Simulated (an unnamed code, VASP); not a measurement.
# Al32P31 (V_P): VASP beside the unnamed code

Wanted: the spread between two codes on one cell, functional and k mesh. The cell is taken from a series of runs on this material, whose earlier steps may have relaxed, scaled, displaced or heated it; both programs get it as it stands.

Calculated with the unnamed code; plane waves, with VASP 6.6.1 beside it; HSE06.

In doubt: the hybrid run may have settled on a false gap or state (step 3), so the values of those runs are not to be relied on; a hybrid run on one k-point (step 3), which bears on gaps, levels and energies.

## Step 1: The starting structure

The cell holds 63 atoms: 32 Al and 31 P. Cell: a = 10.940 Å, b = 10.940 Å, c = 10.940 Å, α = 90.0°, β = 90.0°, γ = 90.0°. It derives from AlP (AlP (F-43m)). Nearest the centre at fractional (0.375, 0.375, 0.375): Al29 at 2.17 Å, Al11 at 2.17 Å, Al8 at 2.18 Å, Al18 at 2.30 Å, P56 at 3.81 Å, P34 at 3.81 Å, P42 at 3.81 Å, P53 at 3.81 Å.

## Step 2: VASP: single point, HSE06

A single point takes one fixed geometry, so differences don't come from the geometry; what else differs is listed under the comparison.

Lines of VASP's logs that name or quote its potential files are left out.

The run reads the wave functions of an earlier VASP run, which isn't shown here.

File INCAR:

```
SYSTEM = Al32P31
PREC = Accurate
ENCUT = 400
EDIFF = 1E-06
NELM = 100
ISMEAR = -1
SIGMA = 0.01
LREAL = Auto
ALGO = Normal
LHFCALC = .TRUE.
AEXX = 0.25
GGA = PE
HFSCREEN = 0.208
LASPH = .TRUE.
NBANDS = 169
ISPIN = 2
MAGMOM = 0 0 0 0 0 0 0 0 0 0 0 0 0 0 0 0 0 0 0 0 0 0 0 0 0 0 0 0 0 0 0 0 -0 -0 0 -0 -0 0 -0 -0 -0 0 -0 -0 -0 0 -0 -0 -0 0 -0 -0 -0 0 -0 -0 -0 0 -0 -0 -0 0 -0
PRECFOCK = Fast
LORBIT = 11
LWAVE = .FALSE.
LCHARG = .FALSE.
ISIF = 2
NUPDOWN = 1
```

File POSCAR:

```
Al32P31
1.0
   10.9400000000      0.0000000000      0.0000000000
    0.0000000000      0.0000000000    -10.9400000000
    0.0000000000     10.9400000000      0.0000000000
Al P
32 31
Direct
    0.0002096645      0.9987573051      0.9991642103
    0.9998124311      0.2513095640      0.2516844310
    0.2486597417      0.9988345301      0.2524222951
    0.2486862557      0.2519865318      0.9992328789
    0.0012714910      0.0004176366      0.4999468304
    0.0014802205      0.2504406795      0.7500369610
    0.2486323336      0.0001280936      0.7505580299
    0.2593257570      0.2610990298      0.4902034803
    0.0012826102      0.4995406868      0.0008425111
    0.0014995854      0.7496641391      0.2508451421
    0.2593828110      0.4897479816      0.2615913188
    0.2486510472      0.7500934111      0.0005532488
    0.9995664166      0.4991399366      0.4995358648
    0.0001000772      0.7515779183      0.7519553480
    0.2488289820      0.4989012202      0.7519657725
    0.2488477914      0.7514875590      0.4993173255
    0.5008435082      0.9997108052      0.0001230780
    0.4972921646      0.2534955868      0.2539004039
    0.7485115399      0.9999509429      0.2509819084
    0.7485255240      0.2505521071      0.0003400917
    0.4998503637      0.9986994864      0.4994086501
    0.5003181684      0.2515771100      0.7517825104
    0.7490900539      0.9987399017      0.7519223551
    0.7495012069      0.2516827846      0.4998032879
    0.4998553806      0.4990037784      0.9991106366
    0.5003363154      0.7514225576      0.2519708950
    0.7494783687      0.4993981772      0.2521246124
    0.7491204046      0.7514600213      0.9991414371
    0.4891292422      0.4892585857      0.4896565818
    0.5009237380      0.7498310451      0.7502154444
    0.7479916247      0.4995000460      0.7502425271
    0.7480020155      0.7497841739      0.4999164251
    0.1279201651      0.1290720403      0.3759424122
    0.1279711641      0.3755430697      0.1294742431
    0.3733752153      0.1274404133      0.1278691059
    0.1249898778      0.1253259965      0.8756712943
    0.1277412565      0.3754839309      0.6219915924
    0.3748187280      0.1285650905      0.6222564483
    0.3744598232      0.3752466255      0.8756099547
    0.1277274470      0.6215909122      0.3758790878
    0.1250097366      0.8752654253      0.1257147800
    0.3748296266      0.6218300813      0.1290020749
    0.3744469353      0.8751954353      0.3756626608
    0.1247722720      0.6249370230      0.8757550811
    0.1247989025      0.8753487019      0.6253270944
    0.3738272441      0.6218455060      0.6222842770
    0.3748576505      0.8748098125      0.8752388855
    0.6224340174      0.1277276348      0.3763313984
    0.6224531188      0.3759178500      0.1281264874
    0.8748879567      0.1251195433      0.1255324139
    0.8744402042      0.3752589535      0.3756673955
    0.6245718987      0.1253014029      0.8755548569
    0.6211078469      0.3755542409      0.6217982515
    0.8742883453      0.1251181394      0.6253372667
    0.8749856500      0.3749740020      0.8752375712
    0.6210882226      0.6214157013      0.3759629105
    0.6246059289      0.8751525209      0.1256842663
    0.8743000477      0.6249059455      0.1255552325
    0.8749706979      0.8748217476      0.3753906405
    0.6245431031      0.6247285715      0.8756217173
    0.6245630555      0.8752188747      0.6251289207
    0.8746284429      0.6250850275      0.6255108181
    0.8745709328      0.8752072054      0.8756220058
```

File KPOINTS:

```
Automatic mesh
0
Gamma
1 1 1
0 0 0
```

Potentials, in the order of the species: Al and P (PBE family, release 64).

Command:

```
$ export OMP_NUM_THREADS=4
$ mpirun -np 1 vasp_gam
```

Numbers of over 12 decimals in the logs are rounded to 6 here.

Log:

```text
[banner, memory and clock lines left out]
running    1 mpi-ranks, on    1 nodes
[...]
Offloading initialized ...    1 GPUs detected
[...]
LDA part: xc-table for (Slater+PW92), standard interpolation
 found WAVECAR, reading the header
 POSCAR, INCAR and KPOINTS ok, starting setup
[...]
reading WAVECAR
 the WAVECAR file was read successfully
 initial charge from wavefunction
 entering main loop
       N       E                     dE             d eps       ncg     rms          rms(c)
DAV:   1    -0.370481445132E+03   -0.37048E+03   -0.15553E+01   852   0.693E+00    0.466E+01
DAV:   2    -0.370683616949E+03   -0.20217E+00   -0.48556E-01   752   0.147E+00    0.317E+01
DAV:   3    -0.370670989540E+03    0.12627E-01   -0.26779E-02   831   0.323E-01    0.200E+01
DAV:   4    -0.370664573495E+03    0.64160E-02   -0.40140E-03   758   0.119E-01    0.119E+01
[...]
DAV:  10    -0.370661052572E+03    0.77687E-05   -0.39903E-06   647   0.400E-03    0.433E-01
DAV:  11    -0.370661051053E+03    0.15184E-05   -0.16463E-06   478   0.285E-03    0.251E-01
DAV:  12    -0.370661051325E+03   -0.27156E-06   -0.99139E-07   438   0.235E-03
   1 F= -.37066105E+03 E0= -.37066105E+03  d E =-.690556E-08  mag=     0.9978
```

Hardware: 1 × NVIDIA H100 80GB HBM3 (shared with other runs) with 1 MPI rank × 4 threads of AMD EPYC 7R13 (Zen 3), shared host.

From OUTCAR (step 2):

```text
  FREE ENERGIE OF THE ION-ELECTRON SYSTEM (eV)
  ---------------------------------------------------
  free  energy   TOTEN  =      -370.6610513247 eV

  energy  without entropy=     -370.6610513178  energy(sigma->0) =     -370.66105132

 magnetization (x)
# of ion       s       p       d       tot
------------------------------------------
    1       -0.000   0.002   0.000   0.002
    2       -0.000   0.002   0.000   0.002
    3       -0.000   0.003   0.000   0.003
    4       -0.000   0.003   0.000   0.003
    5       -0.000   0.002   0.000   0.002
    6       -0.000   0.002   0.000   0.002
    7       -0.000   0.003   0.000   0.003
    8        0.000   0.003   0.000   0.003
    9       -0.000   0.002   0.000   0.002
   10       -0.000   0.002   0.000   0.002
   11        0.000   0.003   0.000   0.003
   12       -0.000   0.003   0.000   0.002
   13       -0.000   0.002   0.000   0.002
[...]
--------------------------------------------------
tot          0.049  -0.010   0.000   0.039

[... 1 further part left out ...]
```

The run ends at a pressure of -0.89 GPa, with forces up to 0.70 eV/Å.

[end of part 1 of 2]

[Lines on the potential files, build, host, timing and source positions are cut from VASP's logs without a mark.]

[Logs are printed without paths, hosts, clocks, repeated set-up lines and the standing remarks that a program may print on its own settings, such as how far it seeks lower states.]

[Hosts, paths, dates, database ids (printed as entryN), source tags and the programs' standing remarks are cut or masked in the printed files.]

[VASP runs that did not converge can be left out without a line of their own.]
